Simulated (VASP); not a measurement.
# A VASP study of ZnSn (AM05): structure first, properties next, part 2 of 4

Aim: relax ZnSn, then compute properties on the relaxed cell. The cell is invented: it takes the structure of a Materials Project entry for MgZn (space group 187 there), with some of its atoms replaced by other elements, volume scaled by an estimate. It may not be a known or stable phase.

VASP 6.6.1, plane waves and PAW; the level of theory is named at each step.

Still holding for the runs below: The k-mesh is coarse for a metal.

So far. Step 2 (Relaxing cell and atoms (AM05)): It ends with forces that vanish by symmetry and a pressure of 0.00 GPa. Step 3 (Second relaxation): It ends with forces that vanish by symmetry and a pressure of -0.02 GPa.

## Step 4: Density, ELF and potential (AM05)

Level of this step: AM05; plane waves and PAW (Sn_d, Zn); invented cell (VASP).

The relaxed cell gets a fresh self-consistent run, on a basis set for its own volume, to fix the density and to check the remaining stress.

Contents of INCAR:

```
SYSTEM = ZnSn
PREC = Accurate
ENCUT = 400
EDIFF = 1E-06
NELM = 100
ISMEAR = 0
SIGMA = 0.05
LREAL = .FALSE.
ALGO = Normal
GGA = AM
LORBIT = 11
LWAVE = .FALSE.
LCHARG = .TRUE.
ISIF = 2
LELF = .TRUE.
LVHAR = .TRUE.
```

Contents of POSCAR:

```
ZnSn
1.0
    3.1962830071      0.0000000154      0.0000000000
   -1.5981409770      2.7680620121      0.0000000000
    0.0000000000      0.0000000000      4.7471165573
Sn Zn
1 1
Direct
    0.0000000000      0.0000000000      0.5000000000
    0.6666666700      0.3333333300      0.0000000000
```

Contents of KPOINTS:

```
Automatic mesh
0
Gamma
7 7 4
0 0 0
```

Potentials, in the order of the species: Sn_d and Zn (PBE family, release 64).

The run is started by

```
> mpirun -np 1 vasp_std
```

What it wrote:

```text
[... set-up lines as in an earlier step ...]
 entering main loop
       N       E                     dE             d eps       ncg     rms          rms(c)
DAV:   1     0.138224620425E+03    0.13822E+03   -0.12286E+04   824   0.209E+03
DAV:   2     0.425763756319E+01   -0.13397E+03   -0.13226E+03   825   0.352E+02
DAV:   3    -0.502168906981E+01   -0.92793E+01   -0.92179E+01   979   0.103E+02
DAV:   4    -0.519393978609E+01   -0.17225E+00   -0.17222E+00   920   0.145E+01
DAV:   5    -0.519907329227E+01   -0.51335E-02   -0.51332E-02  1089   0.235E+00    0.272E+00
DAV:   6    -0.504582812736E+01    0.15325E+00   -0.81393E-01   950   0.174E+01    0.209E+00
DAV:   7    -0.503547674475E+01    0.10351E-01   -0.63823E-02   949   0.407E+00    0.102E+00
DAV:   8    -0.503125691227E+01    0.42198E-02   -0.85856E-03  1060   0.130E+00    0.131E-01
DAV:   9    -0.503102740702E+01    0.22951E-03   -0.76044E-04  1145   0.462E-01    0.281E-02
DAV:  10    -0.503102332766E+01    0.40794E-05   -0.11485E-04   967   0.145E-01    0.101E-02
DAV:  11    -0.503102429245E+01   -0.96479E-06   -0.90828E-06   929   0.356E-02
   1 F= -.50310243E+01 E0= -.50297582E+01  d E =-.253213E-02
```

Elapsed: 17 s, on 1 MPI rank of AMD EPYC 7R43, shared host; peak memory 0.11 GiB.

Parts of OUTCAR (step 4):

```text
  LATTYP: Found a hexagonal cell.
 ALAT       =     3.1962830071
 C/A-ratio  =     1.4851990724

The static configuration has the point symmetry D_3h.

 Found     24 irreducible k-points:

   NELECT =      26.0000    total number of electrons

 E-fermi :   6.2804

 k-point     1 :       0.0000    0.0000    0.0000
  band No.  band energies     occupation
    ...
      9      -0.8537      2.00000
     10      -0.7375      2.00000
     11      -0.7375      2.00000
     12       2.6303      2.00000
     13       3.4261      2.00000
     14      13.9139      0.00000
     15      13.9139      0.00000
     16      16.7989      0.00000
     17      16.8237      0.00000

 k-point     2 :       0.1429   -0.0000    0.0000
  band No.  band energies     occupation
    ...
      9      -0.8197      2.00000
     10      -0.8029      2.00000
     11      -0.7456      2.00000
     12       3.1555      2.00000
     13       3.7478      2.00000
     14      10.4678      0.00000
     15      12.4084      0.00000
     16      14.8717      0.00000
     17      17.6382      0.00000

  Total       -0.0094797     -0.0094797     -0.0133077     -0.0000000     -0.0000000      0.0000000
  in kB       -0.3616210     -0.3616209     -0.5076492     -0.0000001     -0.0000000      0.0000000
  external PRESSURE =      -0.4102970 kB  Pullay stress =       0.0000000 kB

  energy-cutoff  :      400.00
  volume of cell :       42.00
      direct lattice vectors                 reciprocal lattice vectors
     3.196283007  0.000000015  0.000000000     0.312863409  0.180631731  0.000000000
    -1.598140977  2.768062012  0.000000000    -0.000000002  0.361263582  0.000000000
     0.000000000  0.000000000  4.747116557     0.000000000  0.000000000  0.210654191

 POSITION                                       TOTAL-FORCE (eV/Angst)
 -----------------------------------------------------------------------------------
      0.00000      0.00000      2.37356         0.000000      0.000000      0.000000
      1.59814      0.92269      0.00000        -0.000000     -0.000000      0.000000
 -----------------------------------------------------------------------------------
    total drift:                               -0.000005      0.000001      0.000000

  FREE ENERGIE OF THE ION-ELECTRON SYSTEM (eV)
  ---------------------------------------------------
  free  energy   TOTEN  =        -5.0310242925 eV

  energy  without entropy=       -5.0284921608  energy(sigma->0) =       -5.02975823

[... 5 parts as in an earlier step ...]

[... 7 further parts left out ...]
```

Numbers from this step:

- SCF cycles: 11
- pressure: -0.04103 GPa

Valence electrons inside each PAW sphere by angular momentum. Sphere charges, by row:

```
atom  s (e)  p (e)  d (e)  tot (e)
 Sn1  1.259  0.972  10.01    12.24
 Zn2  0.646  0.291  9.732    10.67
```

ELF in the ac plane at fractional y = 0.000, with atoms of Sn within 0.2 Å of it. It is the smooth field of the valence electrons, not physical close to the nuclei.

Ten even steps from '0' (0.09) to '9' (0.54):
```
3333222333222333
3333322232223333
4444332222233444
5554433222334455
6665544333445566
6655554333455556
7776554434455677
7787655444556787
3357755545557753
0025765545567520
2003775555577300
9203775555577302
2003775555577300
0025765545567520
3357755545557753
7787655444556787
7776554434455677
6655554333455556
6665544333445566
5554433222334455
4444332222233444
3333322232223333
3333222333222333
3333222333222333
```
Columns run along a (3.2 Å), rows up along c (4.7 Å). Atoms in or near the plane, at fractional coordinates: Sn at (0.00, 0.50).

Valence density in the ac plane at fractional y = 0.000, with atoms of Sn within 0.2 Å of it. It is the smooth field of the valence electrons, not physical close to the nuclei.

Ten steps, logarithmic in the rise over the least value, from '_' (0 e/Å³) to '@' (12 e/Å³):
```
__________....::::::....________
__________......::......________
____________..........__________
________________________________
......______________________....
::........______________........
----::::....__________....::::--
++++==--::....______....::--==++
####**==--::..______..::--==**##
%%%%##**==::....__....::==**##%%
@@@@%%##==::..........::==##%%@@
@@@@%%##++--::......::--++##%%@@
@@@@%%##==::..........::==##%%@@
%%%%##**==::....__....::==**##%%
####**==--::..______..::--==**##
++++==--::....______....::--==++
----::::....__________....::::--
::........______________........
......______________________....
________________________________
____________..........__________
__________......::......________
__________....::::::....________
__________..::::::::....________
```
Columns run along a (3.2 Å), rows up along c (4.7 Å). Atoms in or near the plane, at fractional coordinates: Sn at (0.00, 0.50).

Electrostatic potential energy in the ac plane at fractional y = 0.000, with atoms of Sn within 0.2 Å of it. With pseudopotentials it is smooth inside the atoms' cores, unlike the true potential.

Ten even steps from '0' (-94 eV) to '9' (3 eV):
```
9999999989999999
9999999999999999
9999999999999999
9999999999999999
9999999999999999
9999999999999999
7889999999999988
5567999999999765
2245799999997542
0014689999986410
0002589999985200
0002579999975200
0002589999985200
0014689999986410
2245799999997542
5567999999999765
7889999999999988
9999999999999999
9999999999999999
9999999999999999
9999999999999999
9999999999999999
9999999989999999
9999999888999999
```
Columns run along a (3.2 Å; values clipped at the 3rd and 97th percentile), rows up along c (4.7 Å). Atoms in or near the plane, at fractional coordinates: Sn at (0.00, 0.50).

In this run the pressure is -0.04 GPa, small enough to go on.

## Step 5: Bands along the symmetry lines (AM05)

Levels along the symmetry lines show where the bands peak and cross; KPOINTS_OPT computes them in the converged potential.

INCAR: that of step 4 with these lines changed.

```diff
@@ -12,5 +12,2 @@
 LWAVE = .FALSE.
-LCHARG = .TRUE.
-ISIF = 2
-LELF = .TRUE.
-LVHAR = .TRUE.
+LCHARG = .FALSE.
```

POSCAR is that of step 4.

KPOINTS is that of step 4.

Contents of KPOINTS_OPT:

```
Line mode
16
Line-mode
Reciprocal
  0.00000000   0.00000000   0.00000000 GAMMA
  0.50000000   0.00000000   0.00000000 M

  0.50000000   0.00000000   0.00000000 M
  0.33333333   0.33333333   0.00000000 K

  0.33333333   0.33333333   0.00000000 K
  0.00000000   0.00000000   0.00000000 GAMMA

  0.00000000   0.00000000   0.00000000 GAMMA
  0.00000000   0.00000000   0.50000000 A

  0.00000000   0.00000000   0.50000000 A
  0.50000000   0.00000000   0.50000000 L

  0.50000000   0.00000000   0.50000000 L
  0.33333333   0.33333333   0.50000000 H

  0.33333333   0.33333333   0.50000000 H
  0.00000000   0.00000000   0.50000000 A

  0.50000000   0.00000000   0.50000000 L
  0.50000000   0.00000000   0.00000000 M

  0.33333333   0.33333333   0.00000000 K
  0.33333333   0.33333333   0.50000000 H
```

The run is started by

```
> mpirun -np 1 vasp_std
```

What it wrote:

```text
[... set-up lines as in an earlier step ...]
 entering main loop
       N       E                     dE             d eps       ncg     rms          rms(c)
[... 11 cycles as in an earlier step ...]
   1 F= -.50310243E+01 E0= -.50297582E+01  d E =-.253213E-02
 Start KPOINTS_OPT (optional k-point list driver)
k-point batch [1-24\144]
       N       E                     dE             ncg
DAV:   1    -0.262249845680E+03   -0.14260E+05      816
DAV:   2    -0.336323952236E+04   -0.31010E+04      841
DAV:   3    -0.357142470400E+04   -0.20819E+03      968
DAV:   4    -0.357554892595E+04   -0.41242E+01      943
DAV:   5    -0.357566306714E+04   -0.11414E+00      967
DAV:   6    -0.357566835886E+04   -0.52917E-02     1085
DAV:   7    -0.357566849900E+04   -0.14014E-03     1022
DAV:   8    -0.357566850570E+04   -0.67016E-05      751
DAV:   9    -0.357566850582E+04   -0.12281E-06      505
[...]
k-point batch [121-144\144]
       N       E                     dE             ncg
DAV:   1    -0.149952526563E+03   -0.23253E+05      816
DAV:   2    -0.327634973193E+04   -0.31264E+04      816
DAV:   3    -0.348261240985E+04   -0.20626E+03      935
DAV:   4    -0.348645616584E+04   -0.38438E+01      980
DAV:   5    -0.348655704531E+04   -0.10088E+00      923
DAV:   6    -0.348656157858E+04   -0.45333E-02     1058
DAV:   7    -0.348656174914E+04   -0.17056E-03      990
DAV:   8    -0.348656175041E+04   -0.12711E-05      601
DAV:   9    -0.348656175052E+04   -0.10996E-06      491
```

It took 78 s on 1 MPI rank; peak memory 0.12 GiB.

Parts of OUTCAR (step 5):

```text
   NELECT =      26.0000    total number of electrons

 E-fermi :   6.2804

[... 20 parts as in an earlier step ...]

[... 2 further parts left out ...]
```

Spin-orbit coupling is off here; with elements this heavy it splits and shifts levels by tenths of an eV or more.

Electronic bands along the path, in eV, zero at the Fermi level; # counts the bands kept:

```
          point     #5     #6     #7     #8     #9    #10
              Γ  -7.02  -7.02  -3.65  -2.85   7.63   7.63
0.47 of the way  -7.04  -7.01  -2.31  -1.98   1.34   4.94
              M  -6.85  -6.28  -4.97   0.90   1.68   1.82
0.47 of the way  -6.97  -5.95  -4.63   0.19   1.30   2.16
              K  -7.09  -5.21  -3.64  -2.93   2.33   3.24
0.47 of the way  -7.07  -6.89  -1.40  -1.34   0.33   1.46
              Γ  -7.02  -7.02  -3.65  -2.85   7.63   7.63
0.47 of the way  -7.02  -7.02  -6.06   0.41   7.87   7.87
              A  -7.13  -7.02  -7.02   5.15   5.70   8.25
0.47 of the way  -7.01  -7.00  -6.47   2.12   4.33   5.92
              L  -6.85  -5.43  -4.22  -2.91  -1.74   4.30
0.47 of the way  -6.93  -5.10  -3.85  -2.51  -1.42   1.27
              H  -7.07  -4.30  -2.89  -1.91  -1.32  -0.92
0.47 of the way  -7.01  -6.89  -5.61   0.98   2.43   3.41
              A  -7.13  -7.02  -7.02   5.15   5.70   8.25
      jump to L  -6.85  -5.43  -4.22  -2.91  -1.74   4.30
0.47 of the way  -6.85  -5.82  -4.69  -1.72  -0.54   3.73
              M  -6.85  -6.28  -4.97   0.90   1.68   1.82
      jump to K  -7.09  -5.21  -3.64  -2.93   2.33   3.24
0.47 of the way  -7.08  -4.87  -3.40  -2.57   0.15   0.64
              H  -7.07  -4.30  -2.89  -1.91  -1.32  -0.92
```

Of the projections kept (Sn, Zn), the largest for each band there; the rest of the weight can lie on other orbitals:

```
point       #5       #6       #7       #8       #9      #10
    Γ  Zn 1.00  Zn 1.00  Sn 0.70  Zn 0.65  Sn 0.85  Sn 0.85
    M  Zn 1.00  Sn 0.67  Sn 0.50  Sn 0.72  Zn 0.69  Zn 0.56
    K  Zn 1.00  Sn 0.80  Zn 0.51  Sn 0.80  Sn 0.87  Zn 0.66
    Γ  Zn 1.00  Zn 1.00  Sn 0.70  Zn 0.65  Sn 0.85  Sn 0.85
    A  Zn 1.00  Zn 1.00  Zn 1.00  Sn 0.62  Zn 0.57  Sn 0.98
    L  Zn 1.00  Sn 0.76  Sn 0.79  Zn 0.62  Zn 0.87  Sn 0.95
```

There is no gap at this level.

## Step 6: Total and projected DOS (AM05)

Here the states are counted by energy and projected on the atoms. The mesh is finer than in the run before.

INCAR: that of step 5 with these lines changed.

```diff
@@ -5,3 +5,3 @@
 NELM = 100
-ISMEAR = 0
+ISMEAR = -5
 SIGMA = 0.05
@@ -13 +13,2 @@
 LCHARG = .FALSE.
+NEDOS = 2001
```

POSCAR is that of step 5.

Contents of KPOINTS:

```
Automatic mesh
0
Gamma
10 10 6
0 0 0
```

The run is started by

```
> mpirun -np 1 vasp_std
```

What it wrote:

```text
[... set-up lines as in an earlier step ...]
 entering main loop
       N       E                     dE             d eps       ncg     rms          rms(c)
DAV:   1     0.137258839550E+03    0.13726E+03   -0.12145E+04  1912   0.209E+03
DAV:   2     0.439844061074E+01   -0.13286E+03   -0.13166E+03  1920   0.360E+02
DAV:   3    -0.495408942962E+01   -0.93525E+01   -0.93275E+01  2296   0.103E+02
DAV:   4    -0.513268821113E+01   -0.17860E+00   -0.17853E+00  2247   0.147E+01
DAV:   5    -0.513779963631E+01   -0.51114E-02   -0.51102E-02  2342   0.232E+00    0.275E+00
DAV:   6    -0.497374358230E+01    0.16406E+00   -0.90261E-01  2206   0.177E+01    0.211E+00
DAV:   7    -0.496308829501E+01    0.10655E-01   -0.71025E-02  2161   0.421E+00    0.101E+00
DAV:   8    -0.495898184922E+01    0.41064E-02   -0.85973E-03  2480   0.128E+00    0.151E-01
DAV:   9    -0.495883473899E+01    0.14711E-03   -0.69982E-04  2741   0.442E-01    0.332E-02
DAV:  10    -0.495884972060E+01   -0.14982E-04   -0.14289E-04  2199   0.143E-01    0.947E-03
DAV:  11    -0.495883955011E+01    0.10170E-04   -0.14037E-05  2722   0.581E-02    0.462E-03
DAV:  12    -0.495883683798E+01    0.27121E-05   -0.21871E-06  1524   0.289E-02    0.140E-03
DAV:  13    -0.495883783384E+01   -0.99586E-06   -0.22391E-07  1049   0.594E-03
   1 F= -.49588378E+01 E0= -.49588378E+01  d E =0.000000E+00
 -----------------------------------------------------------------------------
|                                                                             |
|           W    W    AA    RRRRR   N    N  II  N    N   GGGG   !!!           |
|           W    W   A  A   R    R  NN   N  II  NN   N  G    G  !!!           |
|           W    W  A    A  R    R  N N  N  II  N N  N  G       !!!           |
|           W WW W  AAAAAA  RRRRR   N  N N  II  N  N N  G  GGG   !            |
|           WW  WW  A    A  R   R   N   NN  II  N   NN  G    G                |
|           W    W  A    A  R    R  N    N  II  N    N   GGGG   !!!           |
|                                                                             |
|     Tetrahedron method does not include variations of the Fermi             |
|     occupations, so forces and stress will be inaccurate. We suggest        |
|     using a different smearing scheme ISMEAR = 1 or 2 for metals in         |
|     relaxations.                                                            |
|                                                                             |
 -----------------------------------------------------------------------------
```

Wall time 41 s (1 MPI rank); peak memory 0.13 GiB.

OUTCAR, selected parts (step 6):

```text
   k-points           NKPTS =     56   k-points in BZ     NKDIM =     56   number of bands    NBANDS=     17

   NELECT =      26.0000    total number of electrons

 E-fermi :   6.3828

 k-point     1 :       0.0000    0.0000    0.0000
  band No.  band energies     occupation
    ...
      9      -0.9025      2.00000
     10      -0.7746      2.00000
     11      -0.7746      2.00000
     12       2.6456      2.00000
     13       3.4139      2.00000
     14      13.9400      0.00000
     15      13.9400      0.00000
     16      16.7982      0.00000
     17      16.8055      0.00000

  Total        0.4898986      0.4898985     -0.3083334      0.0000001     -0.0000000     -0.0000000
  in kB       18.6881300     18.6881264    -11.7619754      0.0000036     -0.0000000     -0.0000000
  external PRESSURE =       8.5380937 kB  Pullay stress =       0.0000000 kB

 POSITION                                       TOTAL-FORCE (eV/Angst)
 -----------------------------------------------------------------------------------
      0.00000      0.00000      2.37356         0.000000     -0.000000      0.000000
      1.59814      0.92269      0.00000        -0.000000      0.000000      0.000000
 -----------------------------------------------------------------------------------
    total drift:                               -0.000005      0.000001      0.000000

  FREE ENERGIE OF THE ION-ELECTRON SYSTEM (eV)
  ---------------------------------------------------
  free  energy   TOTEN  =        -4.9588378338 eV

  energy  without entropy=       -4.9588378338  energy(sigma->0) =       -4.95883783

[... 6 parts as in an earlier step ...]

[... 10 further parts left out ...]
```

With tetrahedra the forces and stress of a metal are not exact derivatives of the energy.

Numbers from this step:

```yaml
scf_cycles: 13
irreducible_k_points: 56
free_energy_toten: -4.959 eV
fermi_energy: 6.383 eV
pressure: 0.8538 GPa
dos_at_the_fermi_level: 0.9437 states/eV/cell
```

The density of states has structure finer than the step of the table below, so its rows give means over 0.5 eV, whole bins alone (the curve runs from -12.0 to 3.30 eV). Peaks (eV: height): total -7.39: 33.7, -7.32: 30.5, -7.19: 31.4; Zn d -7.39: 31.5, -7.32: 28.7, -7.19: 30.1.

States under -12.0 eV and over 3.3 eV are left out. The density of states by energy, zero at the Fermi level; means over each step; values in states/eV/cell:

```
energy (eV)    total     Zn d
      -11.5  0.00510   3.2e-5
      -11.0    0.175  0.00136
      -10.5    0.345  0.00418
      -10.0    0.376  0.00957
       -9.5    0.389   0.0217
       -9.0    0.423   0.0485
       -8.5    0.540    0.140
       -8.0     1.17    0.630
       -7.5     11.3     10.4
       -7.0     8.65     8.10
       -6.5    0.990    0.455
       -6.0    0.751    0.200
       -5.5    0.516   0.0837
       -5.0    0.370   0.0343
       -4.5    0.495   0.0308
       -4.0    0.856   0.0476
       -3.5    0.847   0.0424
       -3.0    0.687   0.0303
       -2.5    0.542   0.0217
       -2.0    0.803   0.0298
       -1.5    0.755   0.0253
       -1.0    0.823   0.0259
       -0.5    0.759   0.0231
        0.0    0.936   0.0277
        0.5    0.940   0.0272
        1.0    0.998   0.0284
        1.5    0.947   0.0270
        2.0    0.972   0.0265
        2.5    0.813   0.0221
        3.0    0.945   0.0261
```

The finer mesh and the other smearing move the Fermi level by +0.10 eV from the 7×7×4 run, one measure of the sampling error in the zero of the bands above.

(Continued in part 3 of 4.)

[Lines on the potential files, build, host, timing and source positions are cut from VASP's logs without a mark.]

[Logs are printed without paths, hosts, clocks, repeated set-up lines and the standing remarks that a program may print on its own settings, such as how far it seeks lower states.]

[Hosts, paths, dates, database ids (printed as entryN), source tags and the programs' standing remarks are cut or masked in the printed files.]

[A measured line is paired with the nearest computed mode of its activity, which favours agreement.]

[In band tables of VASP the shares of atoms and orbitals are scaled to a sum of 1 inside the atoms' spheres.]
